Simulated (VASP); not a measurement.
Consider the following.

```yaml
crystal:
  lattice:
    - [4.35243, 0.00000, 0.00000]
    - [-2.17621, 3.76931, 0.00000]
    - [0.00000, 0.00000, 7.52257]
  atoms:
    - { symbol: Ba, position: [0.00000, 0.00000, 0.00000] }
    - { symbol: Mg, position: [0.66667, 0.33333, 0.37661] }
    - { symbol: Mg, position: [0.33333, 0.66667, 0.62339] }
    - { symbol: P, position: [0.66667, 0.33333, 0.72539] }
    - { symbol: P, position: [0.33333, 0.66667, 0.27461] }
```

Method: PBEsol GGA, VASP's PBE PAW potentials (set 64) (plane waves; VASP 6.6.1). Settings: 400 eV cut-off, 11×11×6 Γ-centred mesh, Gaussian smearing of 0.010 eV, potentials Ba_sv Mg P.

### Question
Estimate the energy per atom (σ→0).

### Answer

| Property | Value |
|---|---|
| energy per atom (σ→0) | -4.362 eV/atom |

Only differences to runs with the same potentials and settings are physical.

The structure comes from a computed database's BaMg2P2 entry (P-3m1); how it stands against other phases isn't given here. It was relaxed first.
